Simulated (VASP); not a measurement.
```
CELL_PARAMETERS angstrom
      0.00000     2.79667     2.76693
      2.65500     0.00000     2.76693
      2.65500     2.79667     0.00000
ATOMIC_POSITIONS crystal
  Mg 0.00000 0.00000 0.00000
  Se 0.49361 0.50639 0.50639
```

The base run (VASP): PBE GGA, plane waves, VASP's PBE PAW potentials (set 64). Settings: 400 eV cut-off, 8×8×8 Γ-centred mesh, Gaussian smearing of 0.050 eV, potentials Mg Se.

The base run took about 10 core-seconds. Costs are core time on shared hosts, one run each; read them as rough ratios.

Pressures at a finite cut-off hold a Pulay part. With the base run's potentials it is small here: the pressure is 1.24 GPa at 400 eV and 1.26 GPa at both 520 and 800 eV. The other potentials were each run at one cut-off only.

| setting | cost over the base run | electronic steps | bands | pressure (GPa) |
|---|---|---|---|---|
| base run | reference | 12 | 8 | 1.24 |
| ENCUT = 520 | within a factor of 2 | 12 | 8 | 1.26 |
| ENCUT = 520, POTCAR Mg Se_GW (PBE.64 set) | within a factor of 2 | 12 | 8 | 1.25 |
| ENCUT = 520, POTCAR Mg_pv Se (PBE.64 set) | within a factor of 2 | 12 | 11 | 1.41 |
| ENCUT = 800 | about 2 times | 12 | 8 | 1.26 |
| ENCUT = 800, POTCAR Mg_sv Se (PBE.64 set) | about 3 times | 12 | 12 | 1.26 |

Left out are runs that failed, have no time on record or changed the cell.

The compound is MgSe in the rock salt structure. The cell was not relaxed at this level, it is distorted from the ideal structure.
